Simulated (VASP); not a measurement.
VASP runs on TiAl (L1_0) share one base input (PBE GGA, plane waves, VASP's PBE PAW potentials (set 64)) and change the settings named in each case.

INCAR:
```
SYSTEM = TiAl
PREC = Accurate
ENCUT = 400
EDIFF = 1E-6
NELM = 100
ALGO = Normal
LREAL = .FALSE.
LASPH = .TRUE.
ISMEAR = 1
SIGMA = 0.1
GGA = PE
LMAXMIX = 4
LWAVE = .FALSE.
LCHARG = .FALSE.
ISIF = 2
```

**POSCAR**
```
TiAl
1.0
  2.8725310000   0.0000000000   0.0000000000
  0.0000000000   2.8241150000   0.0000000000
  0.0000000000   0.0000000000   4.0770390000
Ti Al
1 1
direct
  0.0000000000   0.0000000000   0.0000000000
  0.5149240000   0.5000000000   0.5000000000
```

File KPOINTS:
```
Automatic mesh
0
Gamma
11 12 8
0 0 0
```

POTCAR, in this order: Ti_sv Al (PBE.64 set). Program: vasp_std.

```csv
change,E(σ→0) (eV/atom),largest force (eV/Å),−TS (eV)
base run,-6.1899,0.179,0.0006
"ISMEAR = 0, NELECT = 14.5, SIGMA = 0.05",-8.1827,0.194,-0.0035
"ISMEAR = 0, NELECT = 14.9, SIGMA = 0.05",-6.5942,0.183,-0.0020
"ISMEAR = 0, NELECT = 14.98, SIGMA = 0.05",-6.2710,0.180,-0.0019
"ISMEAR = 0, NELECT = 15.02, SIGMA = 0.05",-6.1084,0.179,-0.0022
"ISMEAR = 0, NELECT = 15.1, SIGMA = 0.05",-5.7815,0.176,-0.0019
"ISMEAR = 0, NELECT = 15.5, SIGMA = 0.05",-4.1099,0.156,-0.0019
```
 Charged cells carry a uniform compensating background. Their total energies depend on the arbitrary zero of the average potential, so the differences between rows of unlike electron count are not physical charging energies or a measure of stability.

Left out are runs that ran out of time, are held back, or changed the cell or the kind of run, fixed moments of cells without a moment, rows past the twelfth, gaps on odd meshes, pressures of charged cells and columns that move by less than the noise.

The compound is TiAl in the L1_0 structure. The cell was not relaxed at this level, it is distorted from the ideal structure. The electron count is odd and the run is not spin-polarised, which forces a metal.
